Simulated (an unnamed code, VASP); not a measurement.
**Cross-check of ZrN between VASP and the unnamed code**

One calculation is typed for both programs; each brings its own data sets. How far apart do they land? The structure shown is the end of the unnamed-code relaxation below.

Program: the unnamed code. Level of theory: plane waves, with VASP 6.6.1 beside it; PBEsol. Results are calculated unless marked as measured.

## (1) Starting point

Symmetry: I4/mmm, No. 139, tetragonal system. The conventional cell has a = 3.251 Å, b = 3.251 Å, c = 4.532 Å, α = 90.00°, β = 90.00°, γ = 90.00°. Nearest to Zr lie 6 N at 2.27 to 2.30 Å. Nearest to N lie 6 Zr at 2.27 to 2.30 Å. Farther neighbours and most contacts between anions are not listed.

As a file:

```
Zr N
1.0
     3.25141    0.00000    0.00000
     0.00000    3.25141    0.00000
     0.00000    0.00000    4.53200
Zr N
2 2
Direct
  0.00000 0.00000 0.00000
  0.50000 0.50000 0.50000
  0.00000 0.00000 0.50000
  0.50000 0.50000 0.00000
```

## (2) the unnamed code: relaxation, PBEsol

The unnamed code runs on its PAW soft_1 files.

This run makes the geometry at which the two programs are then compared.

input.yaml reads:

```yaml
crystal:
  lattice:
    - [3.25141422, 0.0, 0.0]
    - [0.0, 3.25141422, 0.0]
    - [0.0, 0.0, 4.525350998]
  atoms:
    - { symbol: Zr, position: [0.0, 0.0, 0.0] }
    - { symbol: Zr, position: [0.5, 0.5, 0.5] }
    - { symbol: "N", position: [0.0, 0.0, 0.5] }
    - { symbol: "N", position: [0.5, 0.5, 0.0] }
kpoints:
  mp_grid: { grid: [13, 13, 10] }
scf:
  occupations: { method: fermi_dirac, width: 0.05 }
hamiltonian:
  xc: pbesol
  pseudopotentials: { kind: paw, paw: { folder: soft_1 }, xc_functional: pbe }
basis:
  ecutwfc: 600
output:
  forces: true
  stress: true
relax:
  f_tol: 0.005
  max_steps: 70
  cell: { stress_tol: 0.02, p_target: 0, fix: [a, b, alpha, beta, gamma] }
```

The run is started by

```
> dft run input.yaml --threads 4 --pin off --max-ram 10240MiB --backend cpu --events-out ev --progress --plain --runs-dir out
```

Numbers of over 12 decimals in the logs are rounded to 6 here.

What it wrote:

```text
Engine: dft, x86_64-unknown-linux-gnu
Pseudopotentials: kind: paw
Pseudopotential: Zr, paw, valence charge 12, recommended cutoff 420 eV (normal), soft_1/Zr.paw
Pseudopotential: N, paw, valence charge 5, recommended cutoff 420 eV (normal), soft_1/N.paw
Functional definition: PBEsol
  exchange = pbesol_x
  correlation = pbesol_c
Crystal: 4 atoms, lattice volume = 47.841 Å³
Basis set: ecut = 600 eV, 1603 PW (Γ), exchange–correlation on 54×54×80 points (8 copies of the dense FFT grid, shifted against one another)
Bands: 21, of which v1, the nominal top of the filled ones, is band 17 counted from 1 (16 counted from 0)
Symmetry: 32 space group operations
Space group: I4/mmm (ITA 139), of the structure as read, at distance tolerance 3.6e-5 Å
k-points: 168 of 1690
Non-local potential: Zr, projectors of the file, l = 0: 3, l = 1: 2, l = 2: 2, l = 3: 1
Non-local potential: N, projectors of the file, l = 0: 2, l = 1: 2, l = 2: 1
PAW form: soft (Blöchl's): semilocal exchange-correlation on the pseudo side does not see the compensation charge
PAW frozen core: Zr, regenerated for the run's functional, and the local potential with it (the file was generated under x = pbe(κ = 0.804, μ = 0.219515), c = pbe(β = 0.066725))
PAW frozen core: N, regenerated for the run's functional, and the local potential with it (the file was generated under x = pbe(κ = 0.804, μ = 0.219515), c = pbe(β = 0.066725))
PAW one-centre angular grid: Zr, 590 points (default); XC on 64 Gauss nodes
PAW one-centre angular grid: N, 110 points (default); XC on 64 Gauss nodes
Initial density: superposition of atomic densities (chi_scale 0.1, normalization cell, long waves kept (reshape's long-wave potential 0.00 eV rms))
Initial wavefunctions: pseudopotential atomic-orbital guess
Functional: x = pbesol(κ = 0.804, μ = 0.123457), c = pbesol(β = 0.046)
SCF iter   1: F=—  HF=-9022.097349 eV  |F-HF|=—  |Δ(HF+E_count)|=         —  Δρ=3.83e-2  dr2=7.78e-1  ethr=3.10e-3  ⟨swp⟩=5.5  Hψ=14980  notcnv=0
preconditioner: auto → Kerker (q_TF=auto, 2.577 Å⁻¹)  [metal: Δε(μ)=0.026 eV  Ē_g=17.430 eV  σ=0.050 eV  W_gap=0.13  n_scr=14 (ndim 8)  ℏωp=29.4 eV  f_vac=0.000  D(μ)=1.37/eV (n_scr^D=6)]
SCF iter   2: F=—  HF=-9021.994179 eV  |F-HF|=—  |Δ(HF+E_count)|=   1.03e-1  Δρ=2.39e-2  dr2=1.36e-1  ethr=2.29e-3  ⟨swp⟩=2.0  Hψ=5419  notcnv=0  defer=13
SCF iter   3: F=—  HF=-9021.986704 eV  |F-HF|=—  |Δ(HF+E_count)|=   7.48e-3  Δρ=8.97e-3  dr2=3.09e-2  ethr=4.00e-4  ⟨swp⟩=1.9  Hψ=4017  notcnv=0  defer=16
SCF iter   4: F=—  HF=-9021.983125 eV  |F-HF|=—  |Δ(HF+E_count)|=   3.58e-3  Δρ=1.19e-3  dr2=4.12e-4  ethr=9.09e-5  ⟨swp⟩=2.1  Hψ=4503  notcnv=0  defer=16
SCF iter   5: F=—  HF=-9021.983186 eV  |F-HF|=—  |Δ(HF+E_count)|=   6.10e-5  Δρ=3.46e-4  dr2=5.02e-5  ethr=1.21e-6  ⟨swp⟩=2.3  Hψ=5869  notcnv=0  defer=16
SCF iter   6: F=—  HF=-9021.983171 eV  |F-HF|=—  |Δ(HF+E_count)|=   1.58e-5  Δρ=6.20e-5  dr2=2.04e-6  ethr=1.48e-7  ⟨swp⟩=2.0  Hψ=5157  notcnv=0  defer=16
SCF iter   7: F=—  HF=-9021.983170 eV  |F-HF|=—  |Δ(HF+E_count)|=   3.07e-7  Δρ=1.61e-5  dr2=1.34e-7  ethr=5.99e-9  ⟨swp⟩=2.2  Hψ=5350  notcnv=0  defer=16
SCF iter   8: F=-9021.983170 eV  HF=-9021.983170 eV  |F-HF|=1.08e-9  |Δ(HF+E_count)|=   2.68e-8  Δρ=1.92e-6  dr2=1.36e-9  ethr=2.94e-10  ⟨swp⟩=4.0  Hψ=11513  notcnv=0
SCF 1 converged in 8 iterations: F = -9021.983170 eV  dr2 = 1.36e-9
  greatest PAW one-centre occupation: 0.996 electrons in one spin orbital (limit 2), on the Zr atom at site 1 (counted from 0), in its partial waves of l = 0
relax step   1: F+E_penalty+E_count = -9021.98317021 eV  Δ(F+E_penalty+E_count) = +0.000e0 eV  max|allowed force component| = 2.978e-29 eV/Å  Δτ_max = 0.0000 Å  P = -3.474 GPa  Ω = 47.841 Å³  fix = [a, b, alpha, beta, gamma]  reactions: a -5.655, b -5.655 GPa  (8 SCF iters, dr2 threshold 1.00e-7 eV, accepted)
[...]
relax step   2: F+E_penalty+E_count = -9021.98335066 eV  Δ(F+E_penalty+E_count) = -1.804e-4 eV  max|allowed force component| = 2.071e-30 eV/Å  Δτ_max = 0.0000 Å  P = -3.947 GPa  Ω = 47.925 Å³  energy of the carried Pulay correction = -5.353e-6 eV  fix = [a, b, alpha, beta, gamma]  reactions: a -5.833, b -5.833 GPa  (4 SCF iters, dr2 threshold 4.00e-7 eV, accepted)
[...]
relax step   3: F+E_penalty+E_count = -9021.98335912 eV  Δ(F+E_penalty+E_count) = -8.462e-6 eV  max|allowed force component| = 4.733e-30 eV/Å  Δτ_max = 0.0000 Å  P = -3.871 GPa  Ω = 47.911 Å³  energy of the carried Pulay correction = -4.478e-6 eV  fix = [a, b, alpha, beta, gamma]  reactions: a -5.803, b -5.803 GPa  (3 SCF iters, dr2 threshold 7.54e-8 eV, accepted)
[...]
relax step   4: F+E_penalty+E_count = -9021.98336393 eV  Δ(F+E_penalty+E_count) = -4.809e-6 eV  max|allowed force component| = 9.861e-31 eV/Å  Δτ_max = 0.0000 Å  P = -3.870 GPa  Ω = 47.911 Å³  fix = [a, b, alpha, beta, gamma]  reactions: a -5.804, b -5.804 GPa  stress off target by 2.57e-3 GPa on what of the cell is left free  SCF on the basis re-selected at this cell (its energy is not comparable with the rows above)  (5 SCF iters)
basis re-selected at this cell: Δ(F+E_penalty+E_count) = -4.809e-6 eV, ΔP = +0.000 GPa vs the last step (what re-selecting the basis moved, of the pressure what is left beyond the Pulay correction that the steps carried, after the strain that the cell walked since its last selection, with what the two solves' SCF thresholds leave and, on support functions, any second-order correction that the steps lacked; it is no m [...]
SCF converged after 5 iterations
Free energy (F): -9021.983364 eV
Harris-Foulkes:  -9021.983364 eV  (|F-HF|=3.64e-12)
Internal energy: -9021.972713 eV  (E = F + TS)
E sigma→0 (E₀):  -9021.978039 eV
Entropy (-TS):   -0.010651 eV (-2.663 meV/atom)
Fermi energy:    17.621931 eV
--- Per-component energies (eV) ---
  E_band       = -52.393168
  E_kinetic    = 894.177655
  E_local      = -1169.250804  (includes V_loc(G=0)·N_el)
  E_nonlocal   = 220.201509
  E_hartree    = 376.545476
  E_xc         = -429.314094
  E_vxc        = -520.360374  (∫ρ·V_xc dr)
  E_paw        = -6065.137279  (= ΣΔE_a)
  E_vpaw       = -230.252135  (= ΣTr[D̂ρ^β])
  E_aug_tail   = 0.000037  (compensation charges beyond the density's cutoff)
  E_ewald      = -2849.582853
  E_core_change = 0.387640  (= ΣΔE_core)
  E_smearing   = -0.010651  (= −TS)
  E_closure    = 0.000000  (closes the sum)
  Σ components = -9021.983364   (vs F -9021.983364, Δ=0.00e0)
--- Forces (eV/Å), atoms counted from 1 ---
  atom   1  Zr    -0.00000000     0.00000000     0.00000000
  atom   2  Zr    -0.00000000     0.00000000     0.00000000
  atom   3  N      0.00000000     0.00000000     0.00000000
  atom   4  N      0.00000000     0.00000000     0.00000000
  max |Σ_I F_I| component: 4.34e-30 eV/Å
--- Stress (GPa, compression-positive) ---
       -5.803961       0.000000       0.000000
        0.000000      -5.803961       0.000000
        0.000000       0.000000      -0.002569
  P = ⅓ Tr σ = -3.8702 GPa (-38.702 kbar)
--- Relaxed structure (3 steps of the walk, 3 accepted, 1 SCFs on fresh bases) ---
  F+E_penalty+E_count = -9021.98336393 eV   max|allowed force component| = 9.861e-31 eV/Å   (the final SCF, on the basis selected at the relaxed cell)
  cell:  # Å, volume = 47.9109 Å³
    - [3.25141422, 0.0, 0.0]
    - [0.0, 3.25141422, 0.0]
    - [0.0, 0.0, 4.531995]
  atoms:
    - { symbol: Zr, position: [0, 0, 0.0] }
    - { symbol: Zr, position: [0.5, 0.5, 0.5] }
    - { symbol: N, position: [0.0, 0, 0.5] }
    - { symbol: N, position: [0.5, 0.5, 0.0] }
```

The job ended after 12 s (4 threads of Intel Xeon Platinum 8223CL at 3.00GHz (Skylake/Cascade Lake), shared host; peak memory 0.6 GiB).

## (3) VASP: single point, PBEsol, pair 1

The same cell, functional, mesh and smearing now go to VASP, with its own data sets.

Lines of VASP's logs that name or quote its potential files are left out.

INCAR reads:

```
SYSTEM = ZrN
PREC = Accurate
ENCUT = 600
EDIFF = 1E-06
NELM = 120
ISMEAR = -1
SIGMA = 0.05
LREAL = .FALSE.
ALGO = Normal
GGA = PS
NBANDS = 23
LASPH = .TRUE.
LORBIT = 11
LWAVE = .FALSE.
LCHARG = .FALSE.
ISIF = 2
GGA_COMPAT = .FALSE.
KPAR = 2
```

POSCAR reads:

```
ZrN
1.0
    3.2514142200      0.0000000000      0.0000000000
    0.0000000000      3.2514142200      0.0000000000
    0.0000000000      0.0000000000      4.5319950449
Zr N
2 2
Direct
    0.0000000000      0.0000000000      0.0000000000
    0.5000000000      0.5000000000      0.5000000000
    0.0000000000      0.0000000000      0.5000000000
    0.5000000000      0.5000000000      0.0000000000
```

KPOINTS reads:

```
Automatic mesh
0
Gamma
13 13 10
0 0 0
```

The projector-augmented-wave data sets are Zr_sv and N (PBE family, release 64).

The run is started by

```
> mpirun -np 2 vasp_std
```

What it wrote:

```text
[banner, memory and clock lines left out]
running    2 mpi-ranks, on    1 nodes
 distrk:  each k-point on    1 cores,    2 groups
 distr:  one band on    1 cores,    1 groups

 POSCAR found type information on POSCAR ZrN
 POSCAR found :  2 types and       4 ions
|                                                                             |
|               ----> ADVICE to this user running VASP <----                  |
|                                                                             |
|     You enforced a specific xc type in the INCAR file but a different       |
|     [... a line on the potential file left out ...]
|     I HOPE YOU KNOW WHAT YOU ARE DOING!                                     |
|                                                                             |

 LDA part: xc-table for (Slater+PW92), standard interpolation
 POSCAR, INCAR and KPOINTS ok, starting setup
 FFT: planning ... GRIDC
 FFT: planning ... GRID_SOFT
 FFT: planning ... GRID
 WAVECAR not read
 entering main loop
       N       E                     dE             d eps       ncg     rms          rms(c)
DAV:   1     0.326747153704E+03    0.32675E+03   -0.20779E+04  7728   0.170E+03
DAV:   2    -0.250353814087E+02   -0.35178E+03   -0.33775E+03  9024   0.448E+02
DAV:   3    -0.485341985343E+02   -0.23499E+02   -0.23264E+02 13048   0.106E+02
DAV:   4    -0.495092199677E+02   -0.97502E+00   -0.97363E+00 10381   0.175E+01
DAV:   5    -0.495274210109E+02   -0.18201E-01   -0.18199E-01 11443   0.226E+00    0.319E+01
DAV:   6    -0.432678977148E+02    0.62595E+01   -0.33256E+01  9233   0.347E+01    0.136E+01
DAV:   7    -0.431474248166E+02    0.12047E+00   -0.27806E+00 11574   0.896E+00    0.878E+00
DAV:   8    -0.431076928739E+02    0.39732E-01   -0.34597E-01  9290   0.416E+00    0.123E+00
DAV:   9    -0.430965683501E+02    0.11125E-01   -0.85192E-02 10490   0.148E+00    0.614E-01
DAV:  10    -0.430962260541E+02    0.34230E-03   -0.85658E-03  9440   0.751E-01    0.155E-01
DAV:  11    -0.430962519027E+02   -0.25849E-04   -0.35521E-04 11710   0.159E-01    0.247E-02
DAV:  12    -0.430962439302E+02    0.79726E-05   -0.99636E-06 10156   0.267E-02    0.555E-03
DAV:  13    -0.430962442577E+02   -0.32757E-06   -0.14893E-06  7413   0.968E-03
   1 F= -.43096244E+02 E0= -.43090926E+02  d E =-.106370E-01
```

From OUTCAR (step 3):

```text
ion  position               nearest neighbor table
   1  0.000  0.000  0.000-   3 2.27   3 2.27   4 2.30   4 2.30   4 2.30   4 2.30   2 3.23   2 3.23
                             2 3.23   2 3.23   2 3.23   2 3.23   2 3.23   2 3.23
   2  0.500  0.500  0.500-   4 2.27   4 2.27   3 2.30   3 2.30   3 2.30   3 2.30   1 3.23   1 3.23
                             1 3.23   1 3.23   1 3.23   1 3.23   1 3.23   1 3.23
   3  0.000  0.000  0.500-   1 2.27   1 2.27   2 2.30   2 2.30   2 2.30   2 2.30
   4  0.500  0.500  0.000-   2 2.27   2 2.27   1 2.30   1 2.30   1 2.30   1 2.30

  LATTYP: Found a simple tetragonal cell.
 ALAT       =     3.2514142200
 C/A-ratio  =     1.3938534860

 Subroutine GETGRP returns: Found 16 space group operations
 (whereof 16 operations were pure point group operations)

The static configuration has the point symmetry D_4h.

 Found    168 irreducible k-points:

   k-points           NKPTS =    168   k-points in BZ     NKDIM =    168   number of bands    NBANDS=     23

   dimension x,y,z NGX =    28 NGY =   28 NGZ =   36
   dimension x,y,z NGXF=    56 NGYF=   56 NGZF=   72

   ENCUT  =  600.0 eV  44.10 Ry    6.64 a.u.   6.49  6.49  9.05*2*pi/ulx,y,z

   NELECT =      34.0000    total number of electrons

 k-points in reciprocal lattice and weights: Automatic mesh
   0.00000000  0.00000000  0.00000000       0.001
   0.07692308  0.00000000  0.00000000       0.002
   0.15384615  0.00000000  0.00000000       0.002
   0.23076923  0.00000000  0.00000000       0.002
   0.30769231  0.00000000  0.00000000       0.002
   0.38461538  0.00000000  0.00000000       0.002
   0.46153846  0.00000000  0.00000000       0.002
   0.07692308  0.07692308  0.00000000       0.002
   0.15384615  0.07692308  0.00000000       0.005
[...]
0.46153846  0.38461538  0.50000000       0.005
   0.46153846  0.46153846  0.50000000       0.002

 average (electrostatic) potential at core
       1 -72.0382       2 -72.0382       3 -57.5901       4 -57.5901

 E-fermi :  11.9124

 k-point     1 :       0.0000    0.0000    0.0000
  band No.  band energies     occupation
    ...
     16       9.2253      2.00000
     17       9.3028      2.00000
     18      11.4254      1.99988
     19      11.4254      1.99988
     20      11.5731      1.99774
     21      13.3859      0.00000
     22      13.5256      0.00000
     23      14.8607      0.00000

 k-point     2 :       0.0769    0.0000    0.0000
  band No.  band energies     occupation
    ...
     16       9.1661      2.00000
     17       9.1848      2.00000
     18      11.4838      1.99962
     19      11.5028      1.99945
     20      11.8113      1.76606
     21      13.7419      0.00000
     22      13.8034      0.00000
     23      15.0572      0.00000

 k-point     3 :       0.1538    0.0000    0.0000
  band No.  band energies     occupation
    ...
     15       8.3096      2.00000
     16       8.8227      2.00000
     17       9.9237      2.00000
     18      11.6576      1.98784
     19      11.7056      1.96856
     20      12.3628      0.00024
     21      14.1435      0.00000
     22      14.8018      0.00000
     23      15.6888      0.00000

  Total       -1.6887876     -1.6887876      0.0624579      0.0000000     -0.0000000      0.0000000
  in kB      -56.4743954    -56.4743954      2.0886417      0.0000000     -0.0000000      0.0000000
  external PRESSURE =     -36.9533830 kB  Pullay stress =       0.0000000 kB

  energy-cutoff  :      600.00
  volume of cell :       47.91
      direct lattice vectors                 reciprocal lattice vectors
     3.251414220  0.000000000  0.000000000     0.307558475  0.000000000  0.000000000
     0.000000000  3.251414220  0.000000000     0.000000000  0.307558475  0.000000000
     0.000000000  0.000000000  4.531995045     0.000000000  0.000000000  0.220653375

 POSITION                                       TOTAL-FORCE (eV/Angst)
 -----------------------------------------------------------------------------------
      0.00000      0.00000      0.00000         0.000000      0.000000      0.000000
      1.62571      1.62571      2.26600        -0.000000     -0.000000     -0.000000
      0.00000      0.00000      2.26600         0.000000      0.000000      0.000000
      1.62571      1.62571      0.00000         0.000000      0.000000      0.000000
 -----------------------------------------------------------------------------------
    total drift:                                0.000000      0.000000      0.000000

  FREE ENERGIE OF THE ION-ELECTRON SYSTEM (eV)
  ---------------------------------------------------
  free  energy   TOTEN  =       -43.0962442577 eV

  energy  without entropy=      -43.0856072716  energy(sigma->0) =      -43.09092576

 total charge
# of ion       s       p       d       tot
------------------------------------------
    1        2.164   6.031   1.688   9.882
    2        2.164   6.031   1.688   9.882
    3        1.233   2.455   0.000   3.688
    4        1.233   2.455   0.000   3.688
--------------------------------------------------
tot          6.793  16.972   3.376  27.141

[... 3 further parts left out ...]
```

The run ends at a pressure of -3.70 GPa.

## (4) Differences

Known differences besides the potentials themselves: the unnamed code makes its cores anew for this functional, VASP keeps those of its PBE data sets; the unnamed code's pressure holds a Pulay correction, VASP's none. Total energies have different zeros and are not compared.

Both answers:

```tsv
quantity	unnamed code	VASP	difference
pressure (GPa)	-3.87	-3.70	-0.17
```

## (5) the unnamed code: relaxation, PBEsol

This run makes the geometry at which the two programs are then compared. The cell compared in this pair holds 48.70 Å³, against 47.91 Å³ for the pair before.

The structure compared here is the end of the unnamed-code relaxation.

input.yaml: that of step 2 with these lines changed.

```diff
@@ -2,5 +2,5 @@
   lattice:
-    - [3.25141422, 0.0, 0.0]
-    - [0.0, 3.25141422, 0.0]
-    - [0.0, 0.0, 4.525350998]
+    - [3.28360644, 0.0, 0.0]
+    - [0.0, 3.28360644, 0.0]
+    - [0.0, 0.0, 4.498034996]
   atoms:
@@ -22,2 +22,6 @@
   stress: true
+  write_density: true
+  write_potential: true
+  elf: true
+  volumetric_format: npy
 relax:
```

The run is started by

```
> dft run input.yaml --threads 4 --pin off --max-ram 10240MiB --backend cpu --events-out ev --progress --plain --runs-dir out
```

What it wrote:

```text
[...]
Crystal: 4 atoms, lattice volume = 48.498 Å³
Basis set: ecut = 600 eV, 1609 PW (Γ), exchange–correlation on 54×54×72 points (8 copies of the dense FFT grid, shifted against one another)
Bands: 21, of which v1, the nominal top of the filled ones, is band 17 counted from 1 (16 counted from 0)
Symmetry: 32 space group operations
[...]
k-points: 168 of 1690
[...]
--- Relaxed structure (3 steps of the walk, 3 accepted, 1 SCFs on fresh bases) ---
[...]
cell:  # Å, volume = 48.7007 Å³
    - [3.28360644, 0, 0]
    - [0, 3.28360644, 0]
    - [0, 0, 4.516822]
  atoms:
    - { symbol: Zr, position: [0, 0, 0] }
    - { symbol: Zr, position: [0.500000, 0.500000, 0.5] }
    - { symbol: N, position: [0, 0.0, 0.5] }
    - { symbol: N, position: [0.500000, 0.500000, 0] }
[key lines of the parts left out:]
SCF converged after 5 iterations
Free energy (F): -9021.932260 eV
Fermi energy:    17.309036 eV
P = ⅓ Tr σ = -7.5274 GPa (-75.274 kbar)
```

Wall time 12 s (4 threads of Intel Xeon Platinum 8223CL at 3.00GHz (Skylake/Cascade Lake), shared host); peak memory 0.63 GiB.

[end of part 1 of 2]

[Lines on the potential files, build, host, timing and source positions are cut from VASP's logs without a mark.]

[Logs are printed without paths, hosts, clocks, repeated set-up lines and the standing remarks that a program may print on its own settings, such as how far it seeks lower states.]

[Hosts, paths, dates, database ids (printed as entryN), source tags and the programs' standing remarks are cut or masked in the printed files.]

[VASP runs that did not converge can be left out without a line of their own.]
